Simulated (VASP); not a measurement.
# SnS monolayer and its bilayer, part 6 of 6

What are the lattice, gap and band positions of SnS monolayer, and what does a second sheet change?

VASP 6.6.1, plane waves and PAW; the level of theory is named at each step.

So far. Step 15 (A rigid stacking): Energy at zero smearing: -19.09016 eV.

## Step 17: Levels and bands of the bilayer

Level of this step: optB86b-vdW; plane waves and PAW (Sn, S) (VASP).

The same static run as for one sheet shows what the neighbour does to the levels.

File INCAR:

```
SYSTEM = SnS
PREC = Normal
ENCUT = 350
EDIFF = 1E-06
NELM = 120
ISMEAR = 0
SIGMA = 0.03
LREAL = .FALSE.
ALGO = Fast
GGA = MK
AGGAC = 0
LUSE_VDW = .TRUE.
PARAM1 = 0.1234
PARAM2 = 1
LASPH = .TRUE.
NBANDS = 28
LORBIT = 11
LWAVE = .FALSE.
LCHARG = .FALSE.
KPAR = 4
IDIPOL = 3
LDIPOL = .TRUE.
DIPOL = 0.5 0.5 0.5
LVHAR = .TRUE.
LVACPOTAV = .TRUE.
NEDOS = 1500
```

File POSCAR:

```
SnS
1.0
    4.1421318310      0.0000000000      0.0000000000
    0.0000000000      4.0561850646      0.0000000000
    0.0000000000      0.0000000000     25.9979052088
Sn S
4 4
Direct
    0.0888305465      0.0000000000      0.4462916837
    0.5837559147      0.5000000000      0.3342439380
    0.0837559147      0.5000000000      0.6657560620
    0.5888305465      0.0000000000      0.5537083163
    0.5339257571      0.5000000000      0.4339547107
    0.0334877816      0.0000000000      0.3466139037
    0.5334877816      0.0000000000      0.6533860963
    0.0339257571      0.5000000000      0.5660452893
```

File KPOINTS:

```
Automatic mesh
0
Gamma
7 8 1
0 0 0
```

File KPOINTS_OPT:

```
Line mode
14
Line-mode
Reciprocal
  0.00000000   0.00000000   0.00000000 GAMMA
 -0.50000000   0.00000000   0.00000000 X

 -0.50000000   0.00000000   0.00000000 X
 -0.50000000  -0.50000000   0.00000000 S

 -0.50000000  -0.50000000   0.00000000 S
  0.00000000  -0.50000000   0.00000000 Y

  0.00000000  -0.50000000   0.00000000 Y
  0.00000000   0.00000000   0.00000000 GAMMA

  0.00000000   0.00000000   0.00000000 GAMMA
 -0.50000000  -0.50000000   0.00000000 S
```

Potentials, in the order of the species: Sn and S (PBE family, release 64).

Started as:

```console
mpirun -np 4 vasp_std
```

Output:

```text
[... set-up lines as in an earlier step ...]
 entering main loop
       N       E                     dE             d eps       ncg     rms          rms(c)
DAV:   1     0.249931733336E+03    0.24993E+03   -0.11041E+04  1120   0.783E+02
DAV:   2     0.155801601291E+02   -0.23435E+03   -0.22712E+03  1640   0.166E+02
DAV:   3    -0.192952676334E+02   -0.34875E+02   -0.34442E+02  1324   0.690E+01
DAV:   4    -0.209270525882E+02   -0.16318E+01   -0.16247E+01  1564   0.169E+01
DAV:   5    -0.209714078046E+02   -0.44355E-01   -0.44303E-01  1516   0.288E+00    0.111E+01
RMM:   6    -0.194404217451E+02    0.15310E+01   -0.32426E+00  1151   0.570E+00    0.719E+00
RMM:   7    -0.195129943126E+02   -0.72573E-01   -0.22867E+00  1246   0.448E+00    0.273E+00
RMM:   8    -0.194456516594E+02    0.67343E-01   -0.55877E-01  1194   0.276E+00    0.637E-01
RMM:   9    -0.194299096157E+02    0.15742E-01   -0.54853E-02  1392   0.991E-01    0.144E-01
RMM:  10    -0.194303561975E+02   -0.44658E-03   -0.20860E-02  1648   0.433E-01    0.140E-01
RMM:  11    -0.194281605874E+02    0.21956E-02   -0.80308E-03  1394   0.304E-01    0.939E-02
RMM:  12    -0.194274342373E+02    0.72635E-03   -0.12375E-03  1423   0.139E-01    0.500E-02
RMM:  13    -0.194266080735E+02    0.82616E-03   -0.10584E-03  1473   0.101E-01    0.465E-02
RMM:  14    -0.194265079274E+02    0.10015E-03   -0.20899E-04  1496   0.474E-02    0.216E-02
RMM:  15    -0.194265177036E+02   -0.97762E-05   -0.75847E-05  1407   0.423E-02    0.886E-03
RMM:  16    -0.194265603926E+02   -0.42689E-04   -0.48723E-05  1387   0.211E-02    0.938E-03
RMM:  17    -0.194266221198E+02   -0.61727E-04   -0.71178E-05  1488   0.210E-02    0.320E-03
RMM:  18    -0.194266328615E+02   -0.10742E-04   -0.95614E-06  1271   0.994E-03    0.774E-03
RMM:  19    -0.194266579014E+02   -0.25040E-04   -0.39656E-06  1104   0.671E-03    0.203E-03
RMM:  20    -0.194266818777E+02   -0.23976E-04   -0.67948E-06  1204   0.769E-03    0.315E-03
RMM:  21    -0.194267032015E+02   -0.21324E-04   -0.33357E-06  1141   0.485E-03    0.772E-04
RMM:  22    -0.194267104368E+02   -0.72352E-05   -0.10370E-06   990   0.282E-03    0.483E-04
RMM:  23    -0.194267173603E+02   -0.69235E-05   -0.18731E-06   995   0.308E-03    0.341E-04
RMM:  24    -0.194267194950E+02   -0.21347E-05   -0.43157E-07   820   0.205E-03    0.161E-04
RMM:  25    -0.194267202196E+02   -0.72464E-06   -0.21006E-07   723   0.157E-03
 [... a notice as in an earlier step ...]

   1 F= -.19426720E+02 E0= -.19426720E+02  d E =-.235666E-11
 Start KPOINTS_OPT (optional k-point list driver)
k-point batch [1-20\70]
       N       E                     dE             ncg
DAV:   1     0.463005986039E+03   -0.94285E+04     1120
DAV:   2    -0.381188637800E+04   -0.42749E+04     1720
DAV:   3    -0.446261842127E+04   -0.65073E+03     1340
DAV:   4    -0.449178504329E+04   -0.29167E+02     1684
DAV:   5    -0.449238729759E+04   -0.60225E+00     1520
DAV:   6    -0.449241061163E+04   -0.23314E-01     1752
DAV:   7    -0.449241124032E+04   -0.62868E-03     1512
DAV:   8    -0.449241127655E+04   -0.36229E-04     1596
DAV:   9    -0.449241127752E+04   -0.97310E-06     1184
[...]
k-point batch [61-70\70]
       N       E                     dE             ncg
DAV:   1     0.750387172338E+03   -0.76262E+04      560
DAV:   2    -0.147744044098E+04   -0.22278E+04      756
DAV:   3    -0.178798950076E+04   -0.31055E+03      664
DAV:   4    -0.180258867127E+04   -0.14599E+02      816
DAV:   5    -0.180285944449E+04   -0.27077E+00      744
DAV:   6    -0.180287149475E+04   -0.12050E-01      832
DAV:   7    -0.180287193558E+04   -0.44083E-03      760
DAV:   8    -0.180287196346E+04   -0.27881E-04      720
DAV:   9    -0.180287196452E+04   -0.10545E-05      616
DAV:  10    -0.180287196462E+04   -0.96300E-07      480
```

Run time: 2.9 min. Hardware: 4 MPI ranks of AMD EPYC 7R43, shared host; peak memory 2.1 GiB.

From OUTCAR (step 17):

```text
   NELECT =      40.0000    total number of electrons

 E-fermi :  -0.4562

 k-point     1 :       0.0000    0.0000    0.0000
  band No.  band energies     occupation
    ...
     16      -2.5751      2.00000
     17      -2.4405      2.00000
     18      -2.4405      2.00000
     19      -0.9066      2.00000
     20      -0.8860      2.00000
     21       0.4422      0.00000
     22       1.8185      0.00000
     23       2.8110      0.00000
     24       2.8915      0.00000
     25       3.1415      0.00000
    ...

Total vdW correction in eV:     11.4190881

  Total        0.2370311      0.1439750     -0.0571793      0.0000000      0.0000000      0.0000000
  in kB        0.8694325      0.5281017     -0.2097343      0.0000000      0.0000000      0.0000000
  external PRESSURE =       0.3959333 kB  Pullay stress =       0.0000000 kB

 POSITION                                       TOTAL-FORCE (eV/Angst)
 -----------------------------------------------------------------------------------
      0.36795      0.00000     11.60265         0.003446      0.000000      0.013467
      2.41799      2.02809      8.68964        -0.001387      0.000000      0.002886
      0.34693      2.02809     17.30826        -0.001387      0.000000     -0.002886
      2.43901      0.00000     14.39526         0.003446      0.000000     -0.013467
      2.21159      2.02809     11.28191         0.000353      0.000000     -0.003323
      0.13871      0.00000      9.01124        -0.002412      0.000000     -0.002474
      2.20978      0.00000     16.98667        -0.002412      0.000000      0.002474
      0.14052      2.02809     14.71599         0.000353      0.000000      0.003323
 -----------------------------------------------------------------------------------
    total drift:                                0.003532      0.000000     -0.000003

  FREE ENERGIE OF THE ION-ELECTRON SYSTEM (eV)
  ---------------------------------------------------
  free  energy   TOTEN  =       -19.4267202196 eV

  energy  without entropy=      -19.4267202196  energy(sigma->0) =      -19.42672022

Total vdW correction in eV:     11.4190798

 vacuum level on the upper side and lower side of the slab         4.007         4.007

[... 9 parts as in an earlier step ...]

[... 9 further parts left out ...]
```

Numbers from this step:

```
electronic cycles                                 : 25
free energy (TOTEN)                               : -19.43 eV
Fermi energy                                      : -0.4562 eV
least gap on mesh and path                        : 0.9999 eV
least direct gap on mesh and path                 : 1.154 eV
vacuum levels                                     : 4.007, 4.007 eV
ionisation potentials of the upper and lower face : 4.565, 4.565 eV
electron affinities of the upper and lower face   : 3.565, 3.565 eV
```

Electronic bands along the path, in eV, zero at the valence-band top; v1 is the highest filled band, c1 the lowest empty one:

```tsv
point	v4	v3	v2	v1	c1	c2	c3	c4
Γ	-1.88	-1.88	-0.35	-0.33	1.00	2.38	3.37	3.45
0.46 of the way	-1.06	-0.89	-0.54	-0.48	1.52	1.88	2.69	2.84
X	-0.68	-0.68	-0.27	-0.27	1.59	1.59	1.97	1.97
0.46 of the way	-1.65	-1.65	-1.12	-1.12	2.02	2.02	3.00	3.00
S	-1.83	-1.83	-1.75	-1.75	3.02	3.02	3.33	3.33
0.54 of the way	-1.58	-1.40	-1.39	-1.31	1.97	2.15	2.80	2.93
Y	-0.88	-0.54	-0.50	-0.03	1.57	1.70	1.70	1.75
0.46 of the way	-0.92	-0.70	-0.70	-0.56	1.64	1.90	2.28	2.50
Γ	-1.88	-1.88	-0.35	-0.33	1.00	2.38	3.37	3.45
0.46 of the way	-1.12	-1.08	-0.51	-0.36	1.68	2.05	2.39	2.54
S	-1.83	-1.83	-1.75	-1.75	3.02	3.02	3.33	3.33
```

Of the projections kept (Sn, S), the largest for each band there; the rest of the weight can lie on other orbitals:

```tsv
point	v4	v3	v2	v1	c1	c2	c3	c4
Γ	S 0.79	S 0.79	S 0.67	S 0.65	Sn 0.94	Sn 0.78	Sn 0.82	Sn 0.75
X	Sn 0.60	Sn 0.60	S 0.51	S 0.51	Sn 0.74	Sn 0.74	Sn 0.65	Sn 0.65
S	S 0.53	S 0.53	S 0.55	S 0.55	Sn 0.71	Sn 0.71	Sn 0.81	Sn 0.81
Y	S 0.52	Sn 0.59	Sn 0.60	Sn 0.68	Sn 0.79	Sn 0.65	Sn 0.79	Sn 0.68
Γ	S 0.79	S 0.79	S 0.67	S 0.65	Sn 0.94	Sn 0.78	Sn 0.82	Sn 0.75
S	S 0.53	S 0.53	S 0.55	S 0.55	Sn 0.71	Sn 0.71	Sn 0.81	Sn 0.81
```

The planar average of the electrostatic potential oscillates, so the rows of the table below give means over windows of 1 Å about each position, cut where the curve ends. Its maxima inside the range that stand out by 2 % of the span (Å: eV): 10.2: 2.17, 13.0: 2.90, 15.8: 2.17. Its minima: 9.0: -13.4, 11.4: -13.5, 14.6: -13.5, 17.0: -13.4.

Zero at the Fermi level. Planar average of the electrostatic potential against height; means over each step:

```tsv
height (Å)	planar average of the electrostatic potential (eV)
0	4.47
1	4.47
2	4.47
3	4.47
4	4.47
5	4.46
6	4.42
7	3.91
8	-2.26
9	-11.2
10	0.278
11	-8.70
12	-6.07
13	1.95
14	-6.10
15	-8.67
16	0.264
17	-11.2
18	-2.23
19	3.91
20	4.42
21	4.46
22	4.47
23	4.47
24	4.47
25	4.47
```

Density of states in the PAW spheres, an atom over height of the layer and energy from the Fermi level.

Ten even steps from '0' (0.00 states/eV) to '9' (0.91 states/eV), each cell a mean:
```
00000000
00000000
23333332
67555576
22333322
24333342
49933994
47933974
35522553
46644664
34433443
23322332
22222222
11222211
11111111
10000001
00011000
51144115
61155116
92277229
51177115
10033001
```
Columns: height of the layer (Å) from 8.7 to 17.3 (not evenly spaced); rows upwards: energy from the Fermi level (eV) from -7.9 to 0.5.

The map of layer states is cut here 0.5 eV above the Fermi level, so it leaves out the states above that.

The vacuum level lies 4.56 eV above the highest filled level at the upper face; both faces agree, as the slab has next to no dipole.

The program found no field-free point at its default tolerance, but its printed level agrees with the flat part of the planar average.

## Step 18: Putting the energies together

This step: monolayer and bilayer, optB86b-vdW; plane waves and PAW (VASP 6.6.1).

No new run; the numbers come from the runs before.

Numbers from this step:

| Quantity | Value |
| --- | --- |
| polarisability per area of the slab or monolayer | 0.4387 Å |
| gap with spin orbit | 1.366 eV |
| binding energy | -35.52 meV/Å² |
| interlayer gap | 2.793 Å |
| bilayer gap | 0.9999 eV |
| bilayer level below vacuum | 4.565 eV |
| lattice a | 4.142 Å |
| lattice b | 4.056 Å |
| thickness | 2.949 Å |
| monolayer gap | 1.376 eV |
| ionisation potential at the upper face | 4.683 eV |

VASP counts both for electrons: a positive EFIELD is a field along -c, and a positive dipole, in electrons times A, points along -c. Field, by row:

```tsv
EFIELD (eV/Å)	dipole along z of the monolayer (e Å)	energy change of the monolayer (eV)
-0.1	-0.05119	-0.002563
0	0	0
0.1	0.05119	-0.002563
```

Rigid sheets, 3.1 Å apart. Stackings, by row:

```tsv
stacking	energy above the lowest (meV/Å²)
same orientation, shift 0.00 0.50	0
turned by 180 degrees, shift 0.50 0.00	0.004942
same orientation, shift 0.50 0.00	0.7657
turned by 180 degrees, shift 0.00 0.50	2.295
same orientation, shift 0.00 0.00	7.902
turned by 180 degrees, shift 0.00 0.00	8.551
turned by 180 degrees, shift 0.50 0.50	16.82
same orientation, shift 0.50 0.50	21.92
```

The polarisability is the slope of the dipole against the field, as a volume for each unit of area.

## Step 19: Summary of results

```json
{"lattice a": "4.14 Å", "monolayer gap": "1.38 eV", "gap with spin orbit": "1.37 eV", "binding energy": "-35.5 meV/Å²", "interlayer gap": "2.79 Å", "bilayer gap": "1.000 eV", "polarisability per area of the slab or monolayer": "0.439 Å"}
```

The monolayer relaxes to a = 4.142 Å and b = 4.056 Å and has a gap of 1.38 eV. The ionisation potential is 4.68 eV at both faces. Of 8 rigid stackings the lowest has the upper sheet in the same orientation and shifted by (0.00, 0.50) in cell vectors, and the highest lies 21.9 meV/Å² above it. Relaxed, the sheets lie 2.79 Å apart and bind by 35.5 meV/Å². The next stacking lies close, and only the lowest was relaxed, so the order could change. The second sheet narrows the gap, to 1.00 eV. All runs are without spin polarisation. The bilayer keeps the monolayer's lattice, and only high-symmetry stackings were tried. Semilocal gaps are too small. Levels against the vacuum, binding and the bilayer's gap are without spin-orbit coupling. A relaxation stopped short of its threshold, at a residual force of 0.01 eV/Å, so the energy of that state, where it is used, is an upper bound.

[Lines on the potential files, build, host, timing and source positions are cut from VASP's logs without a mark.]

[Logs are printed without paths, hosts, clocks, repeated set-up lines and the standing remarks that a program may print on its own settings, such as how far it seeks lower states.]

[Hosts, paths, dates, database ids (printed as entryN), source tags and the programs' standing remarks are cut or masked in the printed files.]

[Runs that stopped without an error message from VASP are left out.]

[In band tables of VASP the shares of atoms and orbitals are scaled to a sum of 1 inside the atoms' spheres.]
